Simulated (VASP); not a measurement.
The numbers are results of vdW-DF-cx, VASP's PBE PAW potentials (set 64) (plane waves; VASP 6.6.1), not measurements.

VASP input:

KPOINTS:
```
Automatic mesh
0
Gamma
7 7 4
0 0 0
```

### POSCAR
```
HfS2
1
    1.8347744744    -3.1779223959     0.0000000000
    1.8347744744     3.1779223959     0.0000000000
    0.0000000000     0.0000000000     5.9410767571
Hf S
1 2
Direct
  0.0000000000   1.0000000000   0.0000000000
  0.3333330000   0.6666670000   0.2493960388
  0.6666670000   0.3333330000   0.7506039612
```

### INCAR
```
SYSTEM = HfS2
PREC = Accurate
ENCUT = 520
EDIFF = 1E-7
NELM = 100
ALGO = Normal
LREAL = .FALSE.
LASPH = .TRUE.
ISMEAR = 0
SIGMA = 0.05
GGA = CX
LUSE_VDW = .TRUE.
AGGAC = 0.0
LMAXMIX = 6
LWAVE = .FALSE.
LCHARG = .FALSE.
ISIF = 4
IBRION = 2
NSW = 30
EDIFFG = -0.01
```

POTCAR, in this order: Hf_pv S (PBE.64 set). Program: vasp_std.

The resulting files:

**OSZICAR**
```
       N       E                     dE             d eps       ncg     rms          rms(c)
DAV:   1     0.100118598238E+03    0.10012E+03   -0.11017E+04   840   0.129E+03
DAV:   2    -0.138040992636E+02   -0.11392E+03   -0.11093E+03  1085   0.256E+02
DAV:   3    -0.196868385725E+02   -0.58827E+01   -0.58717E+01  1176   0.522E+01
DAV:   4    -0.197577106174E+02   -0.70872E-01   -0.70852E-01  1128   0.671E+00
DAV:   5    -0.197593373880E+02   -0.16268E-02   -0.16264E-02  1205   0.925E-01    0.455E+01
DAV:   6    -0.180171607409E+02    0.17422E+01   -0.62376E+00  1008   0.120E+01    0.352E+01
DAV:   7    -0.179507598135E+02    0.66401E-01   -0.14068E+00  1148   0.764E+00    0.441E+00
DAV:   8    -0.179233948477E+02    0.27365E-01   -0.15059E-01  1050   0.256E+00    0.157E+00
DAV:   9    -0.179189811074E+02    0.44137E-02   -0.28426E-02  1141   0.106E+00    0.632E-01
DAV:  10    -0.179191089711E+02   -0.12786E-03   -0.30160E-03  1169   0.334E-01    0.261E-01
DAV:  11    -0.179191935835E+02   -0.84612E-04   -0.29389E-04  1166   0.118E-01    0.361E-01
DAV:  12    -0.179191627667E+02    0.30817E-04   -0.12181E-04  1134   0.623E-02    0.255E-02
DAV:  13    -0.179191660185E+02   -0.32518E-05   -0.75384E-06  1071   0.203E-02    0.948E-03
DAV:  14    -0.179191664232E+02   -0.40473E-06   -0.62464E-07  1218   0.557E-03    0.406E-03
DAV:  15    -0.179191665335E+02   -0.11028E-06   -0.15786E-07  1038   0.263E-03    0.100E-03
DAV:  16    -0.179191665552E+02   -0.21710E-07   -0.27142E-08   805   0.106E-03
   1 F= -.17919167E+02 E0= -.17919167E+02  d E =-.179192E+02
       N       E                     dE             d eps       ncg     rms          rms(c)
DAV:   1    -0.179451374565E+02   -0.25971E-01   -0.24826E+00   840   0.849E+00    0.192E+00
DAV:   2    -0.179517104095E+02   -0.65730E-02   -0.12227E-01   952   0.220E+00    0.110E+00
DAV:   3    -0.179511124407E+02    0.59797E-03   -0.32632E-03  1175   0.390E-01    0.496E-01
DAV:   4    -0.179509459660E+02    0.16647E-03   -0.10999E-03  1022   0.181E-01    0.182E-01
DAV:   5    -0.179509565488E+02   -0.10583E-04   -0.77872E-05  1169   0.581E-02    0.644E-02
DAV:   6    -0.179509498351E+02    0.67137E-05   -0.23478E-05   994   0.270E-02    0.249E-02
DAV:   7    -0.179509496983E+02    0.13684E-06   -0.72376E-06  1120   0.146E-02    0.837E-03
DAV:   8    -0.179509497886E+02   -0.90328E-07   -0.10890E-06  1092   0.629E-03    0.156E-03
DAV:   9    -0.179509497796E+02    0.90745E-08   -0.61226E-08   658   0.172E-03
   2 F= -.17950950E+02 E0= -.17950950E+02  d E =-.317832E-01
       N       E                     dE             d eps       ncg     rms          rms(c)
DAV:   1    -0.179568586119E+02   -0.59088E-02   -0.25933E+00   840   0.868E+00    0.202E+00
DAV:   2    -0.179634711073E+02   -0.66125E-02   -0.12598E-01   952   0.224E+00    0.114E+00
DAV:   3    -0.179627917607E+02    0.67935E-03   -0.36090E-03  1145   0.409E-01    0.499E-01
DAV:   4    -0.179626337525E+02    0.15801E-03   -0.10894E-03  1022   0.182E-01    0.179E-01
DAV:   5    -0.179626433673E+02   -0.96148E-05   -0.67821E-05  1156   0.555E-02    0.610E-02
DAV:   6    -0.179626376080E+02    0.57593E-05   -0.23932E-05   987   0.273E-02    0.246E-02
DAV:   7    -0.179626376998E+02   -0.91859E-07   -0.56122E-06  1092   0.131E-02    0.875E-03
DAV:   8    -0.179626378334E+02   -0.13359E-06   -0.10284E-06  1078   0.605E-03    0.162E-03
DAV:   9    -0.179626378278E+02    0.55807E-08   -0.68243E-08   616   0.174E-03
   3 F= -.17962638E+02 E0= -.17962638E+02  d E =-.434713E-01
       N       E                     dE             d eps       ncg     rms          rms(c)
DAV:   1    -0.179899798310E+02   -0.27342E-01   -0.12251E+00   840   0.760E+00    0.127E+00
DAV:   2    -0.179728674009E+02    0.17112E-01   -0.69331E-02  1092   0.175E+00    0.562E-01
DAV:   3    -0.179703356930E+02    0.25317E-02   -0.65615E-03  1100   0.466E-01    0.256E-01
DAV:   4    -0.179697270681E+02    0.60862E-03   -0.12005E-03  1104   0.210E-01    0.150E-01
DAV:   5    -0.179695998403E+02    0.12723E-03   -0.36932E-04  1057   0.117E-01    0.664E-02
DAV:   6    -0.179696150453E+02   -0.15205E-04   -0.43882E-05  1036   0.447E-02    0.301E-02
DAV:   7    -0.179696199307E+02   -0.48854E-05   -0.97425E-06  1066   0.183E-02    0.121E-02
DAV:   8    -0.179696210671E+02   -0.11364E-05   -0.14508E-06  1050   0.773E-03    0.447E-03
DAV:   9    -0.179696215547E+02   -0.48761E-06   -0.91077E-07   917   0.606E-03    0.129E-03
DAV:  10    -0.179696215696E+02   -0.14944E-07   -0.39417E-08   665   0.136E-03
   4 F= -.17969622E+02 E0= -.17969622E+02  d E =-.698374E-02
       N       E                     dE             d eps       ncg     rms          rms(c)
DAV:   1    -0.179846255590E+02   -0.15004E-01   -0.78902E-01   840   0.610E+00    0.102E+00
DAV:   2    -0.179734267633E+02    0.11199E-01   -0.45263E-02  1092   0.142E+00    0.449E-01
DAV:   3    -0.179718062713E+02    0.16205E-02   -0.41985E-03  1093   0.372E-01    0.205E-01
DAV:   4    -0.179714094688E+02    0.39680E-03   -0.75915E-04  1104   0.167E-01    0.120E-01
DAV:   5    -0.179713235503E+02    0.85919E-04   -0.24724E-04  1064   0.959E-02    0.532E-02
DAV:   6    -0.179713342039E+02   -0.10654E-04   -0.29105E-05  1050   0.365E-02    0.241E-02
DAV:   7    -0.179713376020E+02   -0.33981E-05   -0.65484E-06  1030   0.150E-02    0.950E-03
DAV:   8    -0.179713384506E+02   -0.84857E-06   -0.10088E-06  1064   0.649E-03    0.351E-03
DAV:   9    -0.179713387799E+02   -0.32930E-06   -0.60931E-07   917   0.495E-03    0.105E-03
DAV:  10    -0.179713387906E+02   -0.10753E-07   -0.26698E-08   553   0.113E-03
   5 F= -.17971339E+02 E0= -.17971339E+02  d E =-.870096E-02
       N       E                     dE             d eps       ncg     rms          rms(c)
DAV:   1    -0.179713629027E+02   -0.24123E-04   -0.15723E-03   840   0.272E-01    0.453E-02
DAV:   2    -0.179713407845E+02    0.22118E-04   -0.88772E-05  1092   0.631E-02    0.198E-02
DAV:   3    -0.179713373834E+02    0.34011E-05   -0.86291E-06  1100   0.168E-02    0.895E-03
DAV:   4    -0.179713365097E+02    0.87370E-06   -0.14708E-06  1104   0.732E-03    0.536E-03
DAV:   5    -0.179713363012E+02    0.20846E-06   -0.49312E-07  1015   0.425E-03    0.233E-03
DAV:   6    -0.179713363293E+02   -0.28014E-07   -0.48824E-08   455   0.162E-03
   6 F= -.17971336E+02 E0= -.17971336E+02  d E =-.869850E-02
```

### OUTCAR
```
------------------------ aborting loop because EDIFF is reached ----------------------------------------
  FORCE on cell =-STRESS in cart. coord.  units (eV):
  Direction    XX          YY          ZZ          XY          YZ          ZX
  --------------------------------------------------------------------------------------
  Total       -0.5349536     -0.5349536     -0.5289493      0.0000000      0.0000000     -0.0000000
  in kB      -12.3710221    -12.3710208    -12.2321706      0.0000000      0.0000000     -0.0000000
  external PRESSURE =     -12.3247379 kB  Pullay stress =       0.0000000 kB
  volume of cell :       69.28
      direct lattice vectors                 reciprocal lattice vectors
     1.809639776 -3.134387878  0.000000000     0.276298082 -0.159520780 -0.000000000
     1.809639776  3.134387878 -0.000000000     0.276298082  0.159520780 -0.000000000
     0.000000000 -0.000000000  6.107258014     0.000000000  0.000000000  0.163739603
  FREE ENERGIE OF THE ION-ELECTRON SYSTEM (eV)
  ---------------------------------------------------
  free  energy   TOTEN  =       -17.9713363293 eV

  energy  without entropy=      -17.9713363293  energy(sigma->0) =      -17.97133633

 reached required accuracy - stopping structural energy minimisation
```
(Selected blocks of OUTCAR.)

File CONTCAR:
```
HfS2
   1.00000000000000
     1.8096397757436127   -3.1343878776788059    0.0000000000000000
     1.8096397757436127    3.1343878776788059   -0.0000000000000000
     0.0000000000000000   -0.0000000000000000    6.1072580144825181
  Hf              S
     1     2
Direct
     0.0000000000000000    0.0000000000000000    0.0000000000000000
     0.3333330000000032    0.6666669999999968    0.2375219843517490
     0.6666669999999968    0.3333330000000032    0.7624780156482509
```

### OUTCAR
```
 val. band max:        2.8331306600   @ k =   0.0000   0.0000   0.0000

 cond. band min:       3.9536384511   @ k =   0.4286   0.0000   0.5000


 Fermi energy:         3.0682904692

 k-point     1 :       0.0000    0.0000    0.0000
  band No.  band energies     occupation
      1     -27.8594      2.00000
      2     -27.7493      2.00000
      3     -27.7493      2.00000
      4     -10.1306      2.00000
      5      -8.5057      2.00000
      6      -1.7756      2.00000
      7       0.1697      2.00000
      8       0.1697      2.00000
      9       2.7078      2.00000
     10       2.8331      2.00000
     11       2.8331      2.00000
     12       4.8448      0.00000
     13       4.8448      0.00000
     14       5.4198      0.00000
     15       8.3096      0.00000

 k-point     2 :       0.1429   -0.0000    0.0000
  band No.  band energies     occupation
      1     -27.8522      2.00000
      2     -27.7872      2.00000
      3     -27.7578      2.00000
      4      -9.8962      2.00000
      5      -8.5341      2.00000
      6      -1.4909      2.00000
      7      -0.1210      2.00000
      8       0.2858      2.00000
      9       1.5612      2.00000
     10       2.3400      2.00000
     11       2.7710      2.00000
     12       4.7816      0.00000
     13       5.4531      0.00000
     14       5.7833      0.00000
     15       7.8879      0.00000

 k-point     3 :       0.2857   -0.0000    0.0000
  band No.  band energies     occupation
      1     -27.8714      2.00000
      2     -27.8353      2.00000
      3     -27.7769      2.00000
      4      -9.3265      2.00000
      5      -8.5846      2.00000
      6      -0.9952      2.00000
      7      -0.3473      2.00000
      8      -0.0638      2.00000
      9       0.4583      2.00000
     10       1.7857      2.00000
     11       2.1850      2.00000
     12       4.3659      0.00000
     13       6.2704      0.00000
     14       6.4913      0.00000
     15       8.5449      0.00000
...
```

Unless said otherwise, spin-orbit coupling is left out, though it shifts the bands of the heavy elements here.

The compound is HfS2 in the 1T layered structure. This cell is one point of a volume scan, at 1.06 of the reference volume. Symmetry was kept, so distortions that lower it aren't found.
